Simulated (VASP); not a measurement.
MoS$_{2}$ (2H layered) is relaxed at rising pressure, each step from the one before. Symmetry mostly holds the structure type, and other phases were not tried. The k-mesh is made denser along the series, and a change of mesh or smearing can leave a small step.

Here is the system:

```
MoS2
1.0
    1.56167    -2.70489     0.00000
    1.56167     2.70489     0.00000
    0.00000     0.00000    12.02694
Mo S
2 4
Direct
  0.33333   0.66667   0.25000
  0.66667   0.33333   0.75000
  0.33333   0.66667   0.87928
  0.66667   0.33333   0.37928
  0.66667   0.33333   0.12072
  0.33333   0.66667   0.62072
```

All values below come from LDA (Ceperley-Alder, Perdew-Zunger), VASP's LDA PAW potentials (set 64) (plane waves; VASP). Numerical set-up: 500 eV cut-off, Γ-centred meshes (8×8×2 at zero pressure), Gaussian smearing of 0.050 eV up to 20 GPa and first-order Methfessel-Paxton smearing of 0.1 eV at 30 and 45 GPa, potentials Mo_sv S.

```tsv
P (GPa)	V (Å³/atom)	H − H(0) (eV/atom)	space group	k-mesh
0	16.93	0.000	P6_3/mmc	8×8×2
5	15.79	0.510	P6_3/mmc	8×8×2
10	[?]	[?]	P6_3/mmc	8×8×2
20	14.16	1.905	P6_3/mmc	9×9×2
30	13.45	2.765	P6_3/mmc	12×12×3
45	[?]	[?]	P6_3/mmc	12×12×3
```

Q: Some entries are withheld; supply them.

A: 
- 45, V (Å³/atom): 12.62
- 45, H − H(0) (eV/atom): 3.986
- 10, V (Å³/atom): 15.11
- 10, H − H(0) (eV/atom): 0.992

Pressures at which the relaxation failed are left out.

The compound is MoS2 in the 2H layered structure.
